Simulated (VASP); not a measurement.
```
CELL_PARAMETERS angstrom
      4.03312     0.00000     0.00000
      0.00000     4.03312     0.00000
      0.00000     0.00000     4.03312
ATOMIC_POSITIONS crystal
  Ti 0.50000 0.50000 0.50000
  Pb 0.00000 0.00000 0.00000
  O  0.50000 0.00000 0.50000
  O  0.00000 0.50000 0.50000
  O  0.50000 0.50000 0.00000
```

These are PBE GGA, VASP's PBE PAW potentials (set 64) (plane waves; VASP) values and carry that method's errors. Settings: 400 eV cut-off, 8×8×8 Γ-centred mesh, Fermi-Dirac smearing of 0.010 eV, potentials Ti_sv Pb_d O.

At this cut-off the stress carries a Pulay error, which pulls relaxed volumes low.

Give the stress tensor in GPa (positive for a compressed cell).

```
-12.25    0.00    0.00
  0.00  -12.25    0.00
  0.00    0.00  -12.25
```
The pressure is its mean diagonal, -12.25 GPa.

The structure is a typed PbTiO3 crystal. The cell was not relaxed at this level.
